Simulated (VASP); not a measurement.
These are revPBE GGA, VASP's PBE PAW potentials (set 64) (plane waves; VASP 6.6.1) values and carry that method's errors.

A VASP calculation is set up with these files.

File POSCAR:
```
Mg2Sn
1.0
  0.0000000000   3.4297592624   3.4297592624
  3.4297592624   0.0000000000   3.4297592624
  3.4297592624   3.4297592624   0.0000000000
Mg Sn
2 1
direct
  0.2500000000   0.2500000000   0.2500000000
  0.7500000000   0.7500000000   0.7500000000
  0.0000000000   0.0000000000   0.0000000000
```

### INCAR
```
# general
SYSTEM =Mg2Sn
PREC   =Accurate
ENCUT  =520
LREAL  =.FALSE.
LASPH  =.TRUE.

# electronic loop
EDIFF  =1E-7
NELM   =100
ALGO   =Normal
LMAXMIX=4

# smearing
ISMEAR =1
SIGMA  =0.1

# functional
GGA    =RE

# ions
ISIF   =2

# output
LWAVE  =.FALSE.
LCHARG =.FALSE.
```

**KPOINTS**
```
Automatic mesh
0
Gamma
8 8 8
0 0 0
```

POTCAR, in this order: Mg Sn_d (PBE.64 set). Program: vasp_std.

The run wrote:

**OSZICAR**
```
       N       E                     dE             d eps       ncg     rms          rms(c)
DAV:   1     0.850355463506E+02    0.85036E+02   -0.86407E+03   759   0.140E+03
DAV:   2    -0.836105880079E+00   -0.85872E+02   -0.84084E+02   779   0.296E+02
DAV:   3    -0.693686650658E+01   -0.61008E+01   -0.60359E+01   989   0.798E+01
DAV:   4    -0.708400331911E+01   -0.14714E+00   -0.14712E+00   855   0.137E+01
DAV:   5    -0.709001765663E+01   -0.60143E-02   -0.60142E-02  1054   0.259E+00    0.316E+00
DAV:   6    -0.687143864783E+01    0.21858E+00   -0.27017E-01   909   0.243E+00    0.181E+00
DAV:   7    -0.681844509283E+01    0.52994E-01   -0.21663E-01   899   0.308E+00    0.495E-01
DAV:   8    -0.682111013845E+01   -0.26650E-02   -0.16336E-02   864   0.176E+00    0.172E-01
DAV:   9    -0.682156070951E+01   -0.45057E-03   -0.13875E-03   899   0.484E-01    0.302E-02
DAV:  10    -0.682159419413E+01   -0.33485E-04   -0.11129E-04   850   0.773E-02    0.141E-02
DAV:  11    -0.682163379353E+01   -0.39599E-04   -0.97592E-05   789   0.763E-02    0.910E-03
DAV:  12    -0.682163411742E+01   -0.32389E-06   -0.16092E-06   983   0.158E-02    0.707E-03
DAV:  13    -0.682163446510E+01   -0.34768E-06   -0.17719E-06   809   0.133E-02    0.148E-03
DAV:  14    -0.682163449384E+01   -0.28743E-07   -0.65341E-08   667   0.293E-03
   1 F= -.68216345E+01 E0= -.68218289E+01  d E =0.583174E-03
```

OUTCAR:
```
------------------------ aborting loop because EDIFF is reached ----------------------------------------
  FORCE on cell =-STRESS in cart. coord.  units (eV):
  Direction    XX          YY          ZZ          XY          YZ          ZX
  --------------------------------------------------------------------------------------
  Total       -0.0029646     -0.0029646     -0.0029646      0.0000000      0.0000000      0.0000000
  in kB       -0.0588649     -0.0588649     -0.0588649      0.0000000      0.0000000      0.0000000
  external PRESSURE =      -0.0588649 kB  Pullay stress =       0.0000000 kB
  volume of cell :       80.69
      direct lattice vectors                 reciprocal lattice vectors
     0.000000000  3.429759262  3.429759262    -0.145782827  0.145782827  0.145782827
     3.429759262  0.000000000  3.429759262     0.145782827 -0.145782827  0.145782827
     3.429759262  3.429759262  0.000000000     0.145782827  0.145782827 -0.145782827
  FREE ENERGIE OF THE ION-ELECTRON SYSTEM (eV)
  ---------------------------------------------------
  free  energy   TOTEN  =        -6.8216344938 eV

  energy  without entropy=       -6.8222176680  energy(sigma->0) =       -6.82182889
```
(Selected blocks of OUTCAR.)

The compound is Mg2Sn in the antifluorite structure. It was relaxed first.
